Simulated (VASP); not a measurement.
OSZICAR of a VASP run on CsPbI3 (cubic perovskite):

### OSZICAR
```
       N       E                     dE             d eps       ncg     rms          rms(c)
DAV:   1     0.155365893888E+03    0.15537E+03   -0.17849E+04   208   0.147E+03
DAV:   2    -0.197255394164E+03   -0.35262E+03   -0.34744E+03   268   0.316E+02
DAV:   3    -0.236561433088E+03   -0.39306E+02   -0.39214E+02   264   0.110E+02
DAV:   4    -0.238112816536E+03   -0.15514E+01   -0.15499E+01   280   0.311E+01
DAV:   5    -0.238162218519E+03   -0.49402E-01   -0.49397E-01   250   0.368E+00    0.297E+00
DAV:   6    -0.233291334038E+03    0.48709E+01   -0.29433E+00   272   0.227E+01    0.277E+00
DAV:   7    -0.229072389828E+03    0.42189E+01   -0.10461E+00   208   0.869E+00    0.160E+00
DAV:   8    -0.229173371208E+03   -0.10098E+00   -0.84730E-01   220   0.710E+00    0.672E-01
DAV:   9    -0.229132576471E+03    0.40795E-01   -0.23596E-01   234   0.476E+00    0.446E-01
DAV:  10    -0.229170353294E+03   -0.37777E-01   -0.53686E-02   232   0.230E+00    0.281E-01
DAV:  11    -0.229182671365E+03   -0.12318E-01   -0.80956E-02   218   0.282E+00    0.119E-01
DAV:  12    -0.229197030499E+03   -0.14359E-01   -0.12366E-02   216   0.110E+00    0.143E-01
DAV:  13    -0.229197242730E+03   -0.21223E-03   -0.12572E-03   248   0.373E-01    0.668E-02
DAV:  14    -0.229197903901E+03   -0.66117E-03   -0.28678E-03   216   0.572E-01    0.416E-02
DAV:  15    -0.229197981856E+03   -0.77955E-04   -0.29723E-03   216   0.575E-01    0.251E-02
DAV:  16    -0.229198883411E+03   -0.90156E-03   -0.63567E-04   216   0.239E-01    0.109E-02
DAV:  17    -0.229198821032E+03    0.62379E-04   -0.19610E-04   216   0.152E-01    0.167E-02
DAV:  18    -0.229198954647E+03   -0.13362E-03   -0.11922E-04   216   0.123E-01    0.614E-03
DAV:  19    -0.229198976710E+03   -0.22063E-04   -0.52195E-05   216   0.773E-02    0.199E-03
DAV:  20    -0.229198979359E+03   -0.26491E-05   -0.26089E-06   240   0.156E-02    0.165E-03
DAV:  21    -0.229198981819E+03   -0.24599E-05   -0.17882E-06   154   0.160E-02    0.966E-04
DAV:  22    -0.229198982608E+03   -0.78936E-06   -0.75812E-07   152   0.940E-03
   1 F= -.22919898E+03 E0= -.22919898E+03  d E =-.229199E+03
```

Q: Which electronic solver shows in the log?

A: It is blocked Davidson (ALGO = Normal, or the opening steps of other solvers). The INCAR had ALGO = Normal.

Q: Did the run reach its electronic and ionic stopping criteria?

A: Yes, on its 3×3×3 Γ-centred k-mesh; this doesn't show that the energy is converged with the mesh. It stopped with EDIFF = 1E-6, NELM = 100, NSW = 60 and EDIFFG = -0.02 after 1 ionic step (SCAN meta-GGA, plane waves, VASP's PBE PAW potentials (set 64)).

The compound is CsPbI3 in the cubic perovskite structure, the ideal cubic form; the compound distorts at low or room temperature. It was relaxed first. The start is the result of an earlier pass.
